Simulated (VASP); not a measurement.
Calculation: PBEsol GGA with spin-orbit coupling, VASP's PBE PAW potentials (set 64) (plane waves; VASP).

Input for VASP

KPOINTS_OPT:
```
k-points along high-symmetry lines
8
Line-mode
Reciprocal
  0.000000   0.000000   0.000000 ! GAMMA
  0.000000   0.500000   0.000000 ! X

  0.000000   0.500000   0.000000 ! X
  0.500000   0.500000   0.000000 ! M

  0.500000   0.500000   0.000000 ! M
  0.000000   0.000000   0.000000 ! GAMMA

  0.000000   0.000000   0.000000 ! GAMMA
  0.500000   0.500000   0.500000 ! R

  0.500000   0.500000   0.500000 ! R
  0.000000   0.500000   0.000000 ! X

  0.500000   0.500000   0.500000 ! R
  0.500000   0.500000   0.000000 ! M
```

### POSCAR
```
FeAl
1
    2.8398307079     0.0000000000     0.0000000000
    0.0000000000     2.8398307079     0.0000000000
    0.0000000000     0.0000000000     2.8398307079
Al Fe
1 1
Direct
  0.5000000000   0.5000000000   0.5000000000
  0.0000000000   0.0000000000   0.0000000000
```

**INCAR**
```
# general
SYSTEM     = FeAl
PREC       = Accurate
ENCUT      = 400
LREAL      = F
LASPH      = T

# electronic loop
EDIFF      = 1E-6
NELM       = 100
ALGO       = Normal
LMAXMIX    = 4

# smearing
ISMEAR     = 0
SIGMA      = 0.05

# functional
GGA        = PS
GGA_COMPAT = F

# spin
MAGMOM     = 6*0
LSORBIT    = T

# output
LWAVE      = F
LCHARG     = F
```

### KPOINTS
```
K-points
0
Gamma
 12 12 12
0 0 0
```

POTCAR, in this order: Al Fe (PBE.64 set). Program: vasp_ncl.

Q: Predict the energy per atom (σ→0), band gap (over mesh and band path).

A: 
```json
{
 "energy per atom (σ→0)": "-6.859 eV/atom",
 "band gap (over mesh and band path)": "none (metal, semimetal or under 0.01 eV)"
}
```

OSZICAR:
```
...
DAV:   8    -0.137392885629E+02    0.20419E-01   -0.30897E-01  3472   0.657E+00    0.162E+00
DAV:   9    -0.137201084850E+02    0.19180E-01   -0.46693E-02  3906   0.470E+00    0.568E-01
DAV:  10    -0.137189596469E+02    0.11488E-02   -0.15920E-03  4264   0.785E-01    0.220E-01
DAV:  11    -0.137188344233E+02    0.12522E-03   -0.19883E-04  4546   0.260E-01    0.113E-01
DAV:  12    -0.137188156495E+02    0.18774E-04   -0.28630E-05  4538   0.982E-02    0.158E-02
DAV:  13    -0.137188147857E+02    0.86388E-06   -0.18982E-06  3212   0.193E-02
   1 F= -.13718815E+02 E0= -.13717306E+02  d E =-.301668E-02  mag=     0.0000    -0.0000    -0.0000
       N       E                     dE             ncg
```

The compound is FeAl in the CsCl type structure, in a non-magnetic state: all moments start at zero and stay there. GGAs tend to favour a ferromagnetic state for FeAl, which this run doesn't test. It was relaxed first, which changed the volume by -7 %.
